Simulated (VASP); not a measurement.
A cell of TbTe (space group Fm-3m) near equilibrium:

```
TbTe
1.0
    0.00000     3.04427     3.04427
    3.04427     0.00000     3.04427
    3.04427     3.04427     0.00000
Tb Te
1 1
Direct
  0.00000   0.00000   0.00000
  0.50000   0.50000   0.50000
```

Computed with PBEsol GGA, VASP's PBE PAW potentials (set 64) (plane waves; VASP).

The 4f electrons are frozen in the core of the lanthanide potential, so 4f levels, which can set the real gap, and their magnetism are missing.

| run | ΔE (meV/atom) | σxx | σyy | σzz | largest shear component, with its sign (GPa) |
|---|---|---|---|---|---|
| as it is | 0.0 | -0.04 | -0.04 | -0.04 | 0.00 |
| after one change | 23.2 | -5.81 | -0.51 | -0.51 | 0.00 |
Stress is in GPa, positive when the cell is compressed.

**Question.** What was changed between the two runs?
A) isotropic strain of +4.0 %
B) isotropic strain of -2.0 %
C) biaxial strain of -1.0 % in the yz plane
D) uniaxial strain of +4.0 % along x

**Answer.** D, uniaxial strain of +4.0 % along x

The structure comes from a computed database's TbTe entry (Fm-3m); how it stands against other phases isn't given here. The electron count is odd and the run is not spin-polarised, which forces a metal.
